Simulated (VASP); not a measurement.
# NiO (space group Fm-3m): computed properties

Level of theory: r2SCAN meta-GGA, VASP's PBE PAW potentials (set 64) (plane waves; VASP 6.6.1).

```yaml
space_group: Fm-3m (225)
cell: a = b = c = 4.1888 Å, α = β = γ = 90.00°
volume_per_atom: 9.19 Å³/atom
band gap (over mesh and band path): 0.74 eV
smallest direct gap (over mesh and band path): 1.64 eV
cell_moment: 2.00 μB
band_edge_character: indirect, L to Γ
density: 6.75 g/cm³
mean ε∞ (independent particles): 6.12
```

Space group Fm-3m (No. 225); a = b = c = 4.189 Å, α = β = γ = 90.00°

```tsv
atom	site	symmetry	x	y	z
Ni	4a	m-3m	0.0000	0.0000	0.0000
O	4b	m-3m	0.5000	0.5000	0.5000
```
(The calculation used a cell of 2 atoms; values per cell refer to that cell.)

The run has a spin-polarised start. All values here, the gap and cell moment among them, are for ferromagnetic order. Other spin orders were not tried in this run. NiO's ground state is antiferromagnetic, with no net moment; that order needs a larger cell, so the gap here should not be taken as that of the ground state.

The structure comes from a computed database's NiO entry (Fm-3m); how it stands against other phases isn't given here. It was relaxed first. Symmetry was kept, so distortions that lower it aren't found.
